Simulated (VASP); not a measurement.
Computed with PBE GGA with D3 dispersion (Becke-Johnson damping), VASP's PBE PAW potentials (set 64) (plane waves; VASP 6.6.1).

VASP input:

**INCAR**
```
SYSTEM = Pd slab of MoS2/Pd
PREC = Normal
ENCUT = 350
EDIFF = 1E-5
NELM = 100
ALGO = Normal
LREAL = Auto
LASPH = .TRUE.
ISMEAR = 1
SIGMA = 0.1
GGA = PE
IVDW = 12
LMAXMIX = 4
LWAVE = .TRUE.
LCHARG = .FALSE.
NELMIN = 4
LDIPOL = .TRUE.
IDIPOL = 3
DIPOL = 0.5 0.5 0.5
SYMPREC = 1E-4
IBRION = 2
ISIF = 2
NSW = 70
EDIFFG = -0.03
```

**POSCAR**
```
Pd slab of MoS2/Pd
1
    5.4732800000     0.0000000000     0.0000000000
   -2.7366400000     4.7400000000     0.0000000000
    0.0000000000     0.0000000000    21.7376780000
Pd
16
Direct
  0.0000000000   0.0000000000   0.3450230000
  0.1666670000   0.3333330000   0.4483410000
  0.3333330000   0.1666670000   0.5516590000
  0.0000000000   0.0000000000   0.6549770000
  0.0000000000   0.5000000000   0.3450230000
  0.1666670000   0.8333330000   0.4483410000
  0.3333330000   0.6666670000   0.5516590000
  0.0000000000   0.5000000000   0.6549770000
  0.5000000000   0.0000000000   0.3450230000
  0.6666670000   0.3333330000   0.4483410000
  0.8333330000   0.1666670000   0.5516590000
  0.5000000000   0.0000000000   0.6549770000
  0.5000000000   0.5000000000   0.3450230000
  0.6666670000   0.8333330000   0.4483410000
  0.8333330000   0.6666670000   0.5516590000
  0.5000000000   0.5000000000   0.6549770000
```

**KPOINTS**
```
kpoints
0
Gamma
 5 5 1
```

POTCAR, in this order: Pd (PBE.64 set). Program: vasp_std.

Output of the run:

OSZICAR:
```
       N       E                     dE             d eps       ncg     rms          rms(c)
DAV:   1     0.863208284263E+03    0.86321E+03   -0.61443E+04   976   0.107E+03
DAV:   2    -0.376519110899E+02   -0.90086E+03   -0.83973E+03  1088   0.272E+02
DAV:   3    -0.817614989182E+02   -0.44110E+02   -0.39585E+02  1120   0.557E+01
DAV:   4    -0.831300006844E+02   -0.13685E+01   -0.13527E+01  1168   0.101E+01
DAV:   5    -0.831671481755E+02   -0.37147E-01   -0.37129E-01  1152   0.162E+00    0.285E+01
DAV:   6    -0.797057308546E+02    0.34614E+01   -0.12876E+01  1016   0.140E+01    0.146E+01
DAV:   7    -0.874217218494E+02   -0.77160E+01   -0.16013E+01  1064   0.357E+01    0.258E+01
DAV:   8    -0.793501487608E+02    0.80716E+01   -0.49158E+00  1080   0.213E+01    0.630E+00
DAV:   9    -0.792490321159E+02    0.10112E+00   -0.16040E+00  1056   0.713E+00    0.361E+00
DAV:  10    -0.791705625800E+02    0.78470E-01   -0.36594E-01  1048   0.380E+00    0.114E+00
DAV:  11    -0.791636094373E+02    0.69531E-02   -0.10512E-02  1056   0.530E-01    0.503E-01
DAV:  12    -0.791612580933E+02    0.23513E-02   -0.39193E-03  1184   0.423E-01    0.201E-01
DAV:  13    -0.791600253557E+02    0.12327E-02   -0.13864E-03  1040   0.171E-01    0.758E-02
DAV:  14    -0.791599790448E+02    0.46311E-04   -0.29842E-04  1104   0.549E-02    0.752E-02
DAV:  15    -0.791601772351E+02   -0.19819E-03   -0.28264E-04   968   0.616E-02    0.246E-02
DAV:  16    -0.791603789314E+02   -0.20170E-03   -0.40574E-05   824   0.184E-02    0.259E-02
DAV:  17    -0.791605887392E+02   -0.20981E-03   -0.15736E-05   728   0.128E-02    0.130E-02
DAV:  18    -0.791607360969E+02   -0.14736E-03   -0.29307E-05   760   0.862E-03    0.101E-02
DAV:  19    -0.791609313639E+02   -0.19527E-03   -0.18803E-05   696   0.231E-02    0.298E-02
DAV:  20    -0.791610095012E+02   -0.78137E-04   -0.37157E-06   592   0.103E-02    0.181E-02
DAV:  21    -0.791610698434E+02   -0.60342E-04   -0.39526E-06   608   0.853E-03    0.559E-03
DAV:  22    -0.791611125258E+02   -0.42682E-04   -0.40642E-06   624   0.635E-03    0.457E-03
DAV:  23    -0.791611173121E+02   -0.47863E-05   -0.58474E-07   584   0.288E-03
   1 F= -.87263723E+02 E0= -.87245450E+02  d E =-.872637E+02
       N       E                     dE             d eps       ncg     rms          rms(c)
DAV:   1    -0.791798346417E+02   -0.18722E-01   -0.93494E+00   960   0.848E+00    0.428E-01
DAV:   2    -0.791916585393E+02   -0.11824E-01   -0.13509E-01  1008   0.132E+00    0.457E-01
DAV:   3    -0.791930666240E+02   -0.14081E-02   -0.11123E-02  1040   0.708E-01    0.582E-01
DAV:   4    -0.791905717353E+02    0.24949E-02   -0.61311E-03  1008   0.616E-01    0.300E-01
DAV:   5    -0.791903090743E+02    0.26266E-03   -0.31035E-03  1000   0.215E-01    0.503E-02
DAV:   6    -0.791902336206E+02    0.75454E-04   -0.26462E-04  1000   0.551E-02    0.297E-02
DAV:   7    -0.791902226622E+02    0.10958E-04   -0.38685E-05   800   0.240E-02    0.114E-02
DAV:   8    -0.791902233468E+02   -0.68461E-06   -0.14137E-05   528   0.144E-02
   2 F= -.87281417E+02 E0= -.87263400E+02  d E =-.176937E-01
       N       E                     dE             d eps       ncg     rms          rms(c)
DAV:   1    -0.791937188256E+02   -0.34962E-02   -0.70462E-01   960   0.233E+00    0.114E-01
DAV:   2    -0.791946119067E+02   -0.89308E-03   -0.10255E-02  1008   0.369E-01    0.150E-01
DAV:   3    -0.791946109750E+02    0.93166E-06   -0.81016E-04  1040   0.194E-01    0.130E-01
DAV:   4    -0.791944951153E+02    0.11586E-03   -0.36516E-04  1000   0.144E-01    0.799E-02
DAV:   5    -0.791945071244E+02   -0.12009E-04   -0.26082E-04   984   0.606E-02    0.147E-02
DAV:   6    -0.791945004790E+02    0.66453E-05   -0.20211E-05   552   0.153E-02
   3 F= -.87282547E+02 E0= -.87264626E+02  d E =-.188235E-01
       N       E                     dE             d eps       ncg     rms          rms(c)
DAV:   1    -0.792113835665E+02   -0.16876E-01   -0.31262E+00   960   0.489E+00    0.268E-01
DAV:   2    -0.792179588070E+02   -0.65752E-02   -0.46174E-02  1032   0.923E-01    0.632E-01
DAV:   3    -0.792153601314E+02    0.25987E-02   -0.84575E-03  1016   0.716E-01    0.302E-01
DAV:   4    -0.792148633111E+02    0.49682E-03   -0.75792E-04  1056   0.150E-01    0.140E-01
DAV:   5    -0.792148405578E+02    0.22753E-04   -0.86027E-04   976   0.143E-01    0.854E-02
DAV:   6    -0.792148110857E+02    0.29472E-04   -0.15174E-04   984   0.882E-02    0.242E-02
DAV:   7    -0.792148046508E+02    0.64349E-05   -0.14967E-05   536   0.148E-02
   4 F= -.87290241E+02 E0= -.87272554E+02  d E =-.769390E-02
       N       E                     dE             d eps       ncg     rms          rms(c)
DAV:   1    -0.792346608535E+02   -0.19850E-01   -0.28180E+01   960   0.147E+01    0.765E-01
DAV:   2    -0.792893024685E+02   -0.54642E-01   -0.41343E-01  1024   0.270E+00    0.161E+00
DAV:   3    -0.792706917667E+02    0.18611E-01   -0.78731E-02  1016   0.201E+00    0.870E-01
DAV:   4    -0.792662893944E+02    0.44024E-02   -0.65821E-03  1048   0.455E-01    0.387E-01
DAV:   5    -0.792656697454E+02    0.61965E-03   -0.81251E-03   976   0.392E-01    0.218E-01
DAV:   6    -0.792654006385E+02    0.26911E-03   -0.12217E-03   984   0.235E-01    0.733E-02
DAV:   7    -0.792653304859E+02    0.70153E-04   -0.16563E-04   960   0.462E-02    0.231E-02
DAV:   8    -0.792653355137E+02   -0.50278E-05   -0.28806E-05   736   0.178E-02
   5 F= -.87303193E+02 E0= -.87286380E+02  d E =-.206460E-01
       N       E                     dE             d eps       ncg     rms          rms(c)
DAV:   1    -0.792727839719E+02   -0.74535E-02   -0.14428E+00   960   0.332E+00    0.173E-01
DAV:   2    -0.792755439037E+02   -0.27599E-02   -0.21498E-02  1032   0.611E-01    0.387E-01
DAV:   3    -0.792745415496E+02    0.10024E-02   -0.41446E-03  1016   0.456E-01    0.192E-01
DAV:   4    -0.792743728928E+02    0.16866E-03   -0.34524E-04  1032   0.100E-01    0.891E-02
DAV:   5    -0.792743934804E+02   -0.20588E-04   -0.43636E-04   976   0.945E-02    0.557E-02
DAV:   6    -0.792743799424E+02    0.13538E-04   -0.77218E-05   936   0.596E-02    0.168E-02
DAV:   7    -0.792743782135E+02    0.17289E-05   -0.70775E-06   528   0.103E-02
   6 F= -.87303786E+02 E0= -.87287207E+02  d E =-.212392E-01
```

### OUTCAR
```
------------------------ aborting loop because EDIFF is reached ----------------------------------------
 Edisp (eV)   -8.02941
  FORCE on cell =-STRESS in cart. coord.  units (eV):
  Direction    XX          YY          ZZ          XY          YZ          ZX
  --------------------------------------------------------------------------------------
  Total      -8.62144    -8.62144    -1.54588     0.00000     0.00000     0.00000
  in kB     -24.49353   -24.49353    -4.39185     0.00000     0.00000     0.00000
  external pressure =      -17.79 kB  Pullay stress =        0.00 kB
  volume of cell :      563.95
      direct lattice vectors                 reciprocal lattice vectors
     5.473280000  0.000000000  0.000000000     0.182705800  0.105485232  0.000000000
    -2.736640000  4.740000000  0.000000000     0.000000000  0.210970464  0.000000000
     0.000000000  0.000000000 21.737678000     0.000000000  0.000000000  0.046003074
 POSITION                                       TOTAL-FORCE (eV/Angst)
 -----------------------------------------------------------------------------------
      2.73664      4.74000      7.45240         0.000000      0.000000     -0.018916
      0.00000      1.58000      9.73675         0.000000     -0.000000      0.026501
      1.36832      0.79000     12.00093        -0.000000     -0.000000     -0.026501
      2.73664      4.74000     14.28528         0.000000      0.000000      0.018916
     -1.36832      2.37000      7.45240         0.000000      0.000000     -0.018916
     -1.36832      3.95000      9.73675         0.000000      0.000000      0.026501
     -0.00000      3.16000     12.00093        -0.000000      0.000000     -0.026501
      4.10496      2.37000     14.28528         0.000000      0.000000      0.018916
      0.00000      4.74000      7.45240         0.000000      0.000000     -0.018916
      2.73664      1.58000      9.73675         0.000000     -0.000000      0.026501
      4.10496      0.79000     12.00093        -0.000000      0.000000     -0.026501
      0.00000      4.74000     14.28528         0.000000      0.000000      0.018916
      1.36832      2.37000      7.45240         0.000000      0.000000     -0.018916
      1.36832      3.95000      9.73675         0.000000     -0.000000      0.026501
      2.73664      3.16000     12.00093        -0.000000      0.000000     -0.026501
      1.36832      2.37000     14.28528         0.000000      0.000000      0.018916
 -----------------------------------------------------------------------------------
    total drift:                               -0.000000      0.000000     -0.000000
  FREE ENERGIE OF THE ION-ELECTRON SYSTEM (eV)
  ---------------------------------------------------
  free  energy   TOTEN  =       -87.3037859809 eV

  energy  without entropy=      -87.2540501434  energy(sigma->0) =      -87.28720737

 reached required accuracy - stopping structural energy minimisation
```
(Selected blocks of OUTCAR.)

### CONTCAR
```
Pd slab of MoS2/Pd
   1.00000000000000
     5.4732799999999999    0.0000000000000000    0.0000000000000000
    -2.7366400000000000    4.7400000000000002    0.0000000000000000
     0.0000000000000000    0.0000000000000000   21.7376779999999989
  Pd
    16
Direct
     1.0000000000000000    1.0000000000000000    0.3428331635458030
     0.1666669999999968    0.3333330000000032    0.4479202967471790
     0.3333330000000032    0.1666669999999968    0.5520797032528211
     1.0000000000000000    1.0000000000000000    0.6571668364541969
     0.0000000000000000    0.5000000000000000    0.3428331635458030
     0.1666669999999968    0.8333330000000032    0.4479202967471790
     0.3333330000000032    0.6666669999999968    0.5520797032528211
     1.0000000000000000    0.5000000000000000    0.6571668364541969
     0.5000000000000000    1.0000000000000000    0.3428331635458030
     0.6666669999999968    0.3333330000000032    0.4479202967471790
     0.8333330000000032    0.1666669999999968    0.5520797032528211
     0.5000000000000000    1.0000000000000000    0.6571668364541969
     0.5000000000000000    0.5000000000000000    0.3428331635458030
     0.6666669999999968    0.8333330000000032    0.4479202967471790
     0.8333330000000032    0.6666669999999968    0.5520797032528211
     0.5000000000000000    0.5000000000000000    0.6571668364541969
```

The cell is a thin slab with vacuum, built from Pd (fcc). Its in-plane lattice is matched to MoS2 for the MoS2/Pd contact and held fixed while the atoms relax, so the Pd is slightly strained, and the energy and stress aren't those of a free Pd slab.
